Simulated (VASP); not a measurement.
Elastic constants (GPa) of a crystal from VASP with PBEsol GGA, VASP's PBE PAW potentials (set 64):

```csv
,xx,yy,zz,yz,xz,xy
xx,467.4,248.0,248.0,0.0,0.0,0.0
yy,248.0,467.4,248.0,0.0,0.0,0.0
zz,248.0,248.0,467.4,0.0,0.0,0.0
yz,0.0,0.0,0.0,244.3,0.0,0.0
xz,0.0,0.0,0.0,0.0,244.3,0.0
xy,0.0,0.0,0.0,0.0,0.0,244.3
```

Finite-difference elastic constants of metals are sensitive to mesh and smearing; shear constants can be off by tens of GPa.

Q: Work out the Voigt, Reuss and Hill moduli, Young's modulus and Poisson's ratio.

A: All eigenvalues are positive (smallest 219.4 GPa), so the crystal is stable. K_V = (C11+C22+C33+2(C12+C13+C23))/9 = (1402.2 + 2×744.0)/9 = 321.1 GPa; G_V = (1402.2 − 744.0 + 3×732.9)/15 = 190.5 GPa. From the compliances, K_R = 321.1 GPa and G_R = 163.9 GPa. Hill: K = 321.1 GPa, G = 177.2 GPa, E = 9KG/(3K+G) = 448.9 GPa, ν = (3K−2G)/(2(3K+G)) = 0.267. K/G = 1.81, above Pugh's 1.75; universal anisotropy A^U = 0.81.

Q: With a density of 9.43 g/cm³, what are the mean sound speeds?

A: v_l = √((K+4G/3)/ρ) = 7.69 km/s and v_t = √(G/ρ) = 4.33 km/s. The crystal is Fe (space group Fm-3m), cubic.

The structure comes from a measured Fe entry (Fm-3m) of the Crystallography Open Database, whose conditions weren't checked. It was relaxed first, which changed the volume by -17 %. The run is not spin-polarised, so no magnetic state was tried.
